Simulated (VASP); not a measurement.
Output of a VASP run:

OSZICAR:
```
       N       E                     dE             d eps       ncg     rms          rms(c)
DAV:   1     0.814893507482E+02    0.81489E+02   -0.53661E+03   648   0.894E+02
DAV:   2     0.730733597480E+00   -0.80759E+02   -0.75191E+02   944   0.155E+02
DAV:   3    -0.548316847491E+01   -0.62139E+01   -0.62023E+01   848   0.487E+01
DAV:   4    -0.556099798567E+01   -0.77830E-01   -0.77820E-01   784   0.707E+00
DAV:   5    -0.556190388635E+01   -0.90590E-03   -0.90587E-03   824   0.751E-01    0.161E+00
DAV:   6    -0.544338347129E+01    0.11852E+00   -0.16069E-01   732   0.192E+00    0.123E+00
DAV:   7    -0.541891009644E+01    0.24473E-01   -0.13753E-01   744   0.182E+00    0.596E-01
DAV:   8    -0.542225848589E+01   -0.33484E-02   -0.95087E-03   724   0.633E-01    0.869E-02
DAV:   9    -0.542264071874E+01   -0.38223E-03   -0.82041E-04   768   0.197E-01    0.744E-02
DAV:  10    -0.542273844071E+01   -0.97722E-04   -0.13817E-04   752   0.805E-02    0.134E-02
DAV:  11    -0.542273718819E+01    0.12525E-05   -0.34906E-05   764   0.306E-02    0.541E-03
DAV:  12    -0.542273764021E+01   -0.45202E-06   -0.33429E-06   764   0.131E-02
   1 F= -.54227376E+01 E0= -.54227376E+01  d E =-.373224E-17
```

### OUTCAR
```
------------------------ aborting loop because EDIFF is reached ----------------------------------------
  FORCE on cell =-STRESS in cart. coord.  units (eV):
  Direction    XX          YY          ZZ          XY          YZ          ZX
  --------------------------------------------------------------------------------------
  Total        0.6325813      0.4641771      0.3974729      0.0000000      0.0000000      0.0000000
  in kB       10.6771380      7.8346969      6.7088173      0.0000000      0.0000000      0.0000000
  external PRESSURE =       8.4068841 kB  Pullay stress =       0.0000000 kB
  volume of cell :       94.92
      direct lattice vectors                 reciprocal lattice vectors
     4.504247000  0.000000000  0.000000000     0.222012692  0.000000000  0.000000000
     0.000000000  4.576196000  0.000000000     0.000000000  0.218522109  0.000000000
     0.000000000  0.000000000  4.605166000     0.000000000  0.000000000  0.217147438
 POSITION                                       TOTAL-FORCE (eV/Angst)
 -----------------------------------------------------------------------------------
      0.00000      0.00000      0.00000         0.041819      0.000000      0.000000
      2.30455      2.28810      2.30258        -0.041819      0.000000      0.000000
 -----------------------------------------------------------------------------------
    total drift:                                0.000044      0.000000      0.000001
  FREE ENERGIE OF THE ION-ELECTRON SYSTEM (eV)
  ---------------------------------------------------
  free  energy   TOTEN  =        -5.4227376402 eV

  energy  without entropy=       -5.4227376402  energy(sigma->0) =       -5.42273764
```
(Selected blocks of OUTCAR.)

**POSCAR**
```
CsI
1
    4.5042470000     0.0000000000     0.0000000000
    0.0000000000     4.5761960000     0.0000000000
    0.0000000000     0.0000000000     4.6051660000
Cs I
1 1
Direct
  0.0000000000   0.0000000000   0.0000000000
  0.5116400000   0.5000000000   0.5000000000
```

**Question.** Reconstruct the remaining input files.

**Answer.** Several could match; the one computed here: the input of the run itself, PBE GGA, plane waves, VASP's PBE PAW potentials (set 64).

### INCAR
```
SYSTEM = CsI
PREC = Accurate
ENCUT = 400
EDIFF = 1E-6
NELM = 100
ALGO = Normal
LREAL = .FALSE.
LASPH = .TRUE.
ISMEAR = 0
SIGMA = 0.05
GGA = PE
LMAXMIX = 4
LWAVE = .FALSE.
LCHARG = .FALSE.
ISIF = 2
```

KPOINTS:
```
kpoints
0
Gamma
5 5 5
0 0 0
```

POTCAR, in this order: Cs_sv I (PBE.64 set). Program: vasp_std.

The compound is CsI in the CsCl type structure. The cell was not relaxed at this level, atoms are displaced from their ideal sites.
